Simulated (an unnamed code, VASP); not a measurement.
**Au: VASP beside the unnamed code**

One calculation is typed for both programs; each brings its own data sets. How far apart do they land? The structure shown is the end of the unnamed-code relaxation below.

Program: the unnamed code. Level of theory: plane waves, with VASP 6.6.1 beside it; PBEsol. Results are calculated unless marked as measured.

### Step 1. The starting structure

The structure is cubic, space group Fm-3m (No. 225). The conventional cell has a = 4.081 Å, b = 4.081 Å, c = 4.081 Å, α = 90.00°, β = 90.00°, γ = 90.00°. Au has 12 Au at 2.89 Å nearest. That group holds within 0.01 Å; judged at 0.001 Å it is I4/mmm (No. 139).

As a file:

```cif
data_structure
_symmetry_space_group_name_H-M 'Fm-3m'
_symmetry_Int_Tables_number 225
_cell_length_a 4.0813
_cell_length_b 4.0813
_cell_length_c 4.0813
_cell_angle_alpha 90.000
_cell_angle_beta 90.000
_cell_angle_gamma 90.000
_cell_volume 67.98
loop_
_atom_site_label
_atom_site_type_symbol
_atom_site_symmetry_multiplicity
_atom_site_Wyckoff_symbol
_atom_site_fract_x
_atom_site_fract_y
_atom_site_fract_z
_atom_site_occupancy
Au1 Au 4 a 0.00000 0.00000 0.00000 1
```

### Step 2. The unnamed code: relaxation, PBEsol

The unnamed code runs on its PAW soft_1 files.

This run makes the geometry at which the two programs are then compared.

Input file input.yaml:

```yaml
crystal:
  lattice:
    - [2.887454, 0.0, 0.0]
    - [0.0, 2.887454, 0.0]
    - [0.0, 0.0, 4.083477]
  atoms:
    - { symbol: Au, position: [0.0, 0.0, 0.0] }
    - { symbol: Au, position: [0.5, 0.5, 0.5] }
kpoints:
  mp_grid: { grid: [15, 15, 11] }
scf:
  occupations: { method: fermi_dirac, width: 0.05 }
hamiltonian:
  xc: pbesol
  pseudopotentials: { kind: paw, paw: { folder: soft_1 }, xc_functional: pbe }
basis:
  ecutwfc: 600
output:
  forces: true
  stress: true
relax:
  f_tol: 0.005
  max_steps: 70
  cell: { stress_tol: 0.02, p_target: 0, fix: [c, alpha, beta, gamma] }
```

Command:

```bash
$ dft run input.yaml --threads 4 --pin off --max-ram 10240MiB --backend cpu --events-out ev --progress --plain --runs-dir out
```

Numbers of over 12 decimals in the logs are rounded to 6 here.

The log of the run:

```text
Engine: dft, aarch64-unknown-linux-gnu
Pseudopotentials: kind: paw
Pseudopotential: Au, paw, valence charge 19, recommended cutoff 420 eV (normal), soft_1/Au.paw
Functional definition: PBEsol
  exchange = pbesol_x
  correlation = pbesol_c
Crystal: 2 atoms, lattice volume = 34.046 Å³
Basis set: ecut = 600 eV, 1125 PW (Γ), exchange–correlation on 48×48×72 points (8 copies of the dense FFT grid, shifted against one another)
Bands: 23, of which v1, the nominal top of the filled ones, is band 19 counted from 1 (18 counted from 0)
Symmetry: 32 space group operations
Space group: Fm-3m (ITA 225), of the structure as read, at distance tolerance 3.2e-5 Å
k-points: 216 of 2475
Non-local potential: Au, projectors of the file, l = 0: 3, l = 1: 2, l = 2: 2, l = 3: 1
PAW form: soft (Blöchl's): semilocal exchange-correlation on the pseudo side does not see the compensation charge
PAW frozen core: Au, regenerated for the run's functional, and the local potential with it (the file was generated under x = pbe(κ = 0.804, μ = 0.219515), c = pbe(β = 0.066725))
PAW one-centre angular grid: Au, 590 points (default); XC on 64 Gauss nodes
Initial density: superposition of atomic densities (chi_scale 0.1, normalization cell)
Initial wavefunctions: pseudopotential atomic-orbital guess
Functional: x = pbesol(κ = 0.804, μ = 0.123457), c = pbesol(β = 0.046)
SCF iter   1: F=—  HF=-26018.335373 eV  |F-HF|=—  |Δ(HF+E_count)|=         —  Δρ=7.49e-2  dr2=2.10e0  ethr=3.10e-3  ⟨swp⟩=4.4  Hψ=18696  notcnv=0
preconditioner: auto → Kerker (q_TF=auto, 2.779 Å⁻¹)  [metal: Δε(μ)=0.002 eV  Ē_g=10.569 eV  σ=0.050 eV  W_gap=0.01  n_scr=14 (ndim 8)  ℏωp=29.8 eV  f_vac=0.000  D(μ)=0.52/eV (n_scr^D=2)]
SCF iter   2: F=—  HF=-26017.811779 eV  |F-HF|=—  |Δ(HF+E_count)|=   5.24e-1  Δρ=3.35e-2  dr2=4.07e-1  ethr=3.10e-3  ⟨swp⟩=2.8  Hψ=9634  notcnv=0  defer=13
SCF iter   3: F=—  HF=-26017.687249 eV  |F-HF|=—  |Δ(HF+E_count)|=   1.25e-1  Δρ=8.00e-3  dr2=1.28e-2  ethr=1.07e-3  ⟨swp⟩=2.0  Hψ=7960  notcnv=0  defer=13
SCF iter   4: F=—  HF=-26017.688840 eV  |F-HF|=—  |Δ(HF+E_count)|=   1.59e-3  Δρ=1.38e-3  dr2=3.56e-4  ethr=3.37e-5  ⟨swp⟩=2.4  Hψ=10354  notcnv=0  defer=13
SCF iter   5: F=—  HF=-26017.688902 eV  |F-HF|=—  |Δ(HF+E_count)|=   6.20e-5  Δρ=3.06e-4  dr2=3.41e-5  ethr=9.37e-7  ⟨swp⟩=2.2  Hψ=9114  notcnv=0  defer=13
SCF iter   6: F=—  HF=-26017.688903 eV  |F-HF|=—  |Δ(HF+E_count)|=   6.42e-7  Δρ=7.04e-5  dr2=1.54e-6  ethr=8.98e-8  ⟨swp⟩=2.1  Hψ=7086  notcnv=0  defer=13
SCF iter   7: F=-26017.688903 eV  HF=-26017.688903 eV  |F-HF|=2.55e-10  |Δ(HF+E_count)|=   1.17e-7  Δρ=8.80e-6  dr2=1.79e-8  ethr=2.63e-10  ⟨swp⟩=4.0  Hψ=16495  notcnv=0
SCF 1 converged in 7 iterations: F = -26017.688903 eV  dr2 = 1.79e-8
  greatest PAW one-centre occupation: 1.000 electrons in one spin orbital (limit 2), on the Au atom at site 1 (counted from 0), in its partial waves of l = 0
relax step   1: F+E_penalty+E_count = -26017.68890251 eV  Δ(F+E_penalty+E_count) = +0.000e0 eV  max|allowed force component| = 7.889e-30 eV/Å  Δτ_max = 0.0000 Å  P = -0.218 GPa  Ω = 34.046 Å³  fix = [c, alpha, beta, gamma]  reactions: c -0.055 GPa  (7 SCF iters, dr2 threshold 1.00e-7 eV, accepted)
[...]
relax step   2: F+E_penalty+E_count = -26017.68882590 eV  Δ(F+E_penalty+E_count) = +7.661e-5 eV  max|allowed force component| = 1.400e-29 eV/Å  Δτ_max = 0.0000 Å  P = +0.530 GPa  Ω = 33.903 Å³  energy of the carried Pulay correction = +3.507e-6 eV  fix = [c, alpha, beta, gamma]  (4 SCF iters, dr2 threshold 2.00e-7 eV, rejected (line search))
[...]
relax step   3: F+E_penalty+E_count = -26017.68895566 eV  Δ(F+E_penalty+E_count) = -5.315e-5 eV  max|allowed force component| = 5.029e-30 eV/Å  Δτ_max = 0.0000 Å  P = +0.066 GPa  Ω = 33.991 Å³  energy of the carried Pulay correction = +1.342e-6 eV  fix = [c, alpha, beta, gamma]  reactions: c +0.204 GPa  (7 SCF iters, accepted)
[...]
relax step   4: F+E_penalty+E_count = -26017.68895398 eV  Δ(F+E_penalty+E_count) = +1.687e-6 eV  max|allowed force component| = 9.466e-30 eV/Å  Δτ_max = 0.0000 Å  P = +0.066 GPa  Ω = 33.991 Å³  fix = [c, alpha, beta, gamma]  reactions: c +0.204 GPa  stress off target by 2.32e-3 GPa on what of the cell is left free  SCF on the basis re-selected at this cell (its energy is not comparable with the rows above)  (3 SCF iters)
basis re-selected at this cell: Δ(F+E_penalty+E_count) = +1.687e-6 eV, ΔP = -0.000 GPa vs the last step (what re-selecting the basis moved, of the pressure what is left beyond the Pulay correction that the steps carried, after the strain that the cell walked since its last selection, with what the two solves' SCF thresholds leave and, on support functions, any second-order correction that the steps lacked; it is no m [...]
SCF converged after 3 iterations
Free energy (F): -26017.688954 eV
Harris-Foulkes:  -26017.688954 eV  (|F-HF|=3.64e-12)
Internal energy: -26017.684796 eV  (E = F + TS)
E sigma→0 (E₀):  -26017.686875 eV
Entropy (-TS):   -0.004158 eV (-2.079 meV/atom)
Fermi energy:    20.534043 eV
--- Per-component energies (eV) ---
  E_band       = -421.442878
  E_kinetic    = 1155.699097
  E_local      = -3395.073458  (includes V_loc(G=0)·N_el)
  E_nonlocal   = 202.894604
  E_hartree    = 1466.650083
  E_xc         = -428.121492
  E_vxc        = -521.991224  (∫ρ·V_xc dr)
  E_paw        = -19180.678420  (= ΣΔE_a)
  E_vpaw       = -796.271839  (= ΣTr[D̂ρ^β])
  E_aug_tail   = -0.000242  (compensation charges beyond the density's cutoff)
  E_ewald      = -5839.674021
  E_core_change = 0.619054  (= ΣΔE_core)
  E_smearing   = -0.004158  (= −TS)
  E_closure    = 0.000000  (closes the sum)
  Σ components = -26017.688954   (vs F -26017.688954, Δ=0.00e0)
--- Forces (eV/Å), atoms counted from 1 ---
  atom   1  Au    -0.00000000     0.00000000     0.00000000
  atom   2  Au    -0.00000000    -0.00000000     0.00000000
  max |Σ_I F_I| component: 7.83e-28 eV/Å
--- Stress (GPa, compression-positive) ---
       -0.002324      -0.000000      -0.000000
        0.000000      -0.002324      -0.000000
       -0.000000      -0.000000       0.203626
  P = ⅓ Tr σ = 0.0663 GPa (0.663 kbar)
--- Relaxed structure (3 steps of the walk, 2 accepted, 1 SCFs on fresh bases) ---
  F+E_penalty+E_count = -26017.68895398 eV   max|allowed force component| = 9.466e-30 eV/Å   (the final SCF, on the basis selected at the relaxed cell)
  cell:  # Å, volume = 33.9907 Å³
    - [2.885127, 0, 0.0]
    - [0, 2.885127, 0.0]
    - [0.0, 0.0, 4.083477]
  atoms:
    - { symbol: Au, position: [0.0, 0.0, 0.0] }
    - { symbol: Au, position: [0.5, 0.5, 0.500000] }
```

It took 11 s on 4 threads of Arm Neoverse V1, shared host; peak memory 0.5 GiB.

### Step 3. VASP: single point, PBEsol

The same cell, functional, mesh and smearing now go to VASP, with its own data sets.

Lines of VASP's logs that name or quote its potential files are left out.

Input file INCAR:

```
SYSTEM = Au
ALGO = Normal
EDIFF = 1E-7
ENCUT = 520
GGA = PS
ISIF = 2
ISMEAR = -1
LASPH = .TRUE.
LCHARG = .FALSE.
LREAL = .FALSE.
LWAVE = .FALSE.
NBANDS = 18
NELM = 80
PREC = Accurate
SIGMA = 0.05
```

Input file POSCAR:

```
Au
1.0
    2.8851270799      0.0000000000      0.0000000000
    0.0000000000      2.8851270799      0.0000000000
    0.0000000000      0.0000000000      4.0834770000
Au
2
Direct
    0.0000000000      0.0000000000      0.0000000000
    0.5000000000      0.5000000000      0.5000000000
```

Input file KPOINTS:

```
k-points
0
G
  15 15 11
  0 0 0
```

The projector-augmented-wave data sets are Au (PBE family, release 64).

Command:

```bash
$ mpirun -np 1 vasp_std > vasp.out
```

The log of the run:

```text
[banner, memory and clock lines left out]
POSCAR found type information on POSCAR Au
 POSCAR found :  1 types and       2 ions
|                                                                             |
|                                                                             |
|     You enforced a specific xc type in the INCAR file but a different       |
|     [... a line on the potential file left out ...]
|     I HOPE YOU KNOW WHAT YOU ARE DOING!                                     |
|                                                                             |

 LDA part: xc-table for (Slater+PW92), standard interpolation
 POSCAR, INCAR and KPOINTS ok, starting setup
 FFT: planning ... GRIDC
 FFT: planning ... GRID_SOFT
 FFT: planning ... GRID
 WAVECAR not read
 entering main loop
N       E                     dE             d eps       ncg     rms          rms(c)
DAV:   1     0.122918726257E+03    0.12292E+03   -0.11614E+04  7968   0.118E+03
DAV:   2    -0.645013876286E+01   -0.12937E+03   -0.12331E+03  8254   0.260E+02
DAV:   3    -0.852441683853E+01   -0.20743E+01   -0.20642E+01  9068   0.335E+01
DAV:   4    -0.853362286787E+01   -0.92060E-02   -0.92052E-02  8622   0.238E+00
DAV:   5    -0.853370357603E+01   -0.80708E-04   -0.80708E-04  8616   0.233E-01    0.137E+01
DAV:   6    -0.790432029843E+01    0.62938E+00   -0.11507E+00  8124   0.986E+00    0.843E+00
DAV:   7    -0.785787398848E+01    0.46446E-01   -0.11918E-01  8752   0.314E+00    0.362E+00
DAV:   8    -0.785216360017E+01    0.57104E-02   -0.87031E-03  8420   0.787E-01    0.438E-01
DAV:   9    -0.785213276016E+01    0.30840E-04   -0.38713E-05  8858   0.523E-02    0.186E-02
DAV:  10    -0.785214057398E+01   -0.78138E-05   -0.17649E-06  8622   0.131E-02    0.351E-03
DAV:  11    -0.785214057538E+01   -0.13997E-08   -0.11975E-07  6468   0.276E-03
   1 F= -.78521406E+01 E0= -.78500465E+01  d E =-.418818E-02
```

Hardware: 1 MPI rank of an x86-64 processor (model not recorded), shared host.

OUTCAR, selected parts (step 3):

```text
 ion  position               nearest neighbor table
   1  0.000  0.000  0.000-   2 2.89   2 2.89   2 2.89   2 2.89   2 2.89   2 2.89   2 2.89   2 2.89

   2  0.500  0.500  0.500-   1 2.89   1 2.89   1 2.89   1 2.89   1 2.89   1 2.89   1 2.89   1 2.89

   2 primitive cells build up your supercell.

   2 primitive cells build up your supercell.

----------------------------------------------------------------------------------------

  volume of cell :      16.9953

  direct lattice vectors                    reciprocal lattice vectors
     1.442563540 -1.442563540 -2.041738500     0.346605183  0.000000000 -0.244889343
    -1.442563540  1.442563540 -2.041738500    -0.000000000  0.346605183 -0.244889343
     1.442563540  1.442563540  2.041738500     0.346605183  0.346605183  0.000000000

 Following reciprocal coordinates:
            Coordinates               Weight
  0.000000  0.000000  0.000000      1.000000
  0.066667  0.000000  0.000000      4.000000
  0.133333  0.000000  0.000000      4.000000
  0.200000  0.000000  0.000000      4.000000
  0.266667  0.000000  0.000000      4.000000
  0.333333  0.000000  0.000000      4.000000
  0.400000  0.000000  0.000000      4.000000
  0.466667  0.000000  0.000000      4.000000
  0.066667  0.066667  0.000000      4.000000
  0.133333  0.066667  0.000000      8.000000
  0.200000  0.066667  0.000000      8.000000
  0.266667  0.066667  0.000000      8.000000
  0.333333  0.066667  0.000000      8.000000
  0.400000  0.066667  0.000000      8.000000
  0.466667  0.066667  0.000000      8.000000
[...]
13      15.8113      0.00000
     14      16.4155      0.00000
     15      21.4692      0.00000
     16      22.6534      0.00000
     17      23.2656      0.00000
     18      27.0719      0.00000

 k-point    14 :       0.4000    0.0667    0.0000
  band No.  band energies     occupation
      1       2.4192      2.00000
      2       3.4405      2.00000
      3       3.8884      2.00000
      4       4.0757      2.00000
      5       4.3054      2.00000
      6       4.6297      2.00000
      7       5.6920      2.00000
      8       5.7728      2.00000
      9       5.8698      2.00000
     10       6.7300      2.00000
     11       7.7516      2.00000
     12      10.6809      0.00000
     13      16.6391      0.00000
     14      17.2791      0.00000
     15      19.8686      0.00000
     16      21.8503      0.00000
     17      23.7447      0.00000
     18      26.0270      0.00000

 k-point    15 :       0.4667    0.0667    0.0000
  band No.  band energies     occupation
      1       3.0373      2.00000
      2       3.4225      2.00000
      3       3.9170      2.00000
      4       4.0526      2.00000
      5       4.1741      2.00000
      6       4.3827      2.00000
      7       5.7190      2.00000
      8       5.7772      2.00000
      9       6.0886      2.00000
     10       6.4127      2.00000
     11       8.5971      2.00000
     12       9.5818      0.05468
     13      17.3177      0.00000
     14      18.4304      0.00000
     15      18.7946      0.00000
     16      20.3320      0.00000
     17      24.6040      0.00000
     18      25.2730      0.00000

 k-point    16 :       0.1333    0.1333    0.0000
  band No.  band energies     occupation
      1       0.1836      2.00000
      2       2.7373      2.00000
      3       3.0069      2.00000
      4       4.2265      2.00000
      5       4.9930      2.00000
      6       4.9998      2.00000
      7       5.7447      2.00000
      8       5.8855      2.00000
      9       6.3414      2.00000
     10       6.7108      2.00000
     11       7.6970      2.00000
     12      12.6275      0.00000
     13      14.4307      0.00000
     14      18.1067      0.00000
     15      18.9245      0.00000
     16      24.7861      0.00000
     17      26.1782      0.00000
     18      27.0423      0.00000

 [... further k-points ...]

------------------------ aborting loop because EDIFF is reached ----------------------------------------

  FORCE on cell =-STRESS in cart. coord.  units (eV):
  Direction    XX          YY          ZZ          XY          YZ          ZX
  --------------------------------------------------------------------------------------
  augment   135.29031   135.29031   135.29536    -0.00000    -0.00000    -0.00000
  -------------------------------------------------------------------------------------
  Total       -0.0590069     -0.0590069     -0.0129846      0.0000000      0.0000000     -0.0000000
  in kB       -2.7813336     -2.7813336     -0.6120385      0.0000000      0.0000000     -0.0000000
  external PRESSURE =      -2.0582353 kB  Pullay stress =       0.0000000 kB

 VOLUME and BASIS-vectors are now :
 -----------------------------------------------------------------------------
  energy-cutoff  :      520.00
  volume of cell :       33.99
      direct lattice vectors                 reciprocal lattice vectors
     2.885127080  0.000000000  0.000000000     0.346605183  0.000000000  0.000000000
     0.000000000  2.885127080  0.000000000     0.000000000  0.346605183  0.000000000
     0.000000000  0.000000000  4.083477000     0.000000000  0.000000000  0.244889343

 POSITION                                       TOTAL-FORCE (eV/Angst)
 -----------------------------------------------------------------------------------
      0.00000      0.00000      0.00000        -0.000000     -0.000000      0.000000
      1.44256      1.44256      2.04174         0.000000      0.000000     -0.000000
 -----------------------------------------------------------------------------------
    total drift:                                0.000000      0.000000     -0.000000

  FREE ENERGIE OF THE ION-ELECTRON SYSTEM (eV)
  ---------------------------------------------------
  free  energy   TOTEN  =        -7.8521405754 eV

  energy  without entropy=       -7.8479523953  energy(sigma->0) =       -7.85004649

[... 8 further parts left out ...]
```

The run ends at a pressure of -0.21 GPa.

### Step 4. Side by side

Known differences besides the potentials themselves: the data sets hold 38 valence electrons in the unnamed code (on its PAW soft_1 files) and 22 in VASP; the cutoff is 600 eV in the unnamed code and 520 eV in VASP; the unnamed code makes its cores anew for this functional, VASP keeps those of its PBE data sets; the unnamed code's pressure holds a Pulay correction, VASP's none. Total energies have different zeros and are not compared.

The two programs side by side:

| quantity | unnamed code | VASP | difference |
| --- | --- | --- | --- |
| pressure (GPa) | 0.07 | -0.21 | +0.27 |

### Step 5. What came out

- difference in pressure (single point, PBEsol): 0.27 GPa

The difference in pressure is 0.27 GPa (single point, PBEsol), within the 1 GPa picked in this series as the mark of a large difference. The data sets hold unlike numbers of valence electrons (38 in the unnamed code and 22 in VASP), so part of the differences may come from the potentials. Such differences can come from data sets, numerical settings and the points named under the comparisons, not from the functional's error against experiment.

[Lines on the potential files, build, host, timing and source positions are cut from VASP's logs without a mark.]

[Logs are printed without paths, hosts, clocks, repeated set-up lines and the standing remarks that a program may print on its own settings, such as how far it seeks lower states.]

[Hosts, paths, dates, database ids (printed as entryN), source tags and the programs' standing remarks are cut or masked in the printed files.]

[VASP runs that did not converge can be left out without a line of their own.]
